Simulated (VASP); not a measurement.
```
CELL_PARAMETERS angstrom
      0.00000     3.52073     3.52073
      3.52073     0.00000     3.52073
      3.52073     3.52073     0.00000
ATOMIC_POSITIONS crystal
  K  0.25000 0.25000 0.25000
  K  0.75000 0.75000 0.75000
  S  0.00000 0.00000 0.00000
```

Method: PBEsol GGA, VASP's PBE PAW potentials (set 64) (plane waves; VASP). Run with 480 eV cut-off, 6×6×6 Γ-centred mesh, Gaussian smearing of 0.050 eV, potentials K_sv S.

Give the stress tensor in GPa (positive for a compressed cell).

```
3.34  0.00  0.00
0.00  3.34  0.00
0.00  0.00  3.34
```
The pressure is its mean diagonal, 3.34 GPa.

The compound is K2S in the antifluorite structure. This cell was strained or had an atom moved on purpose.
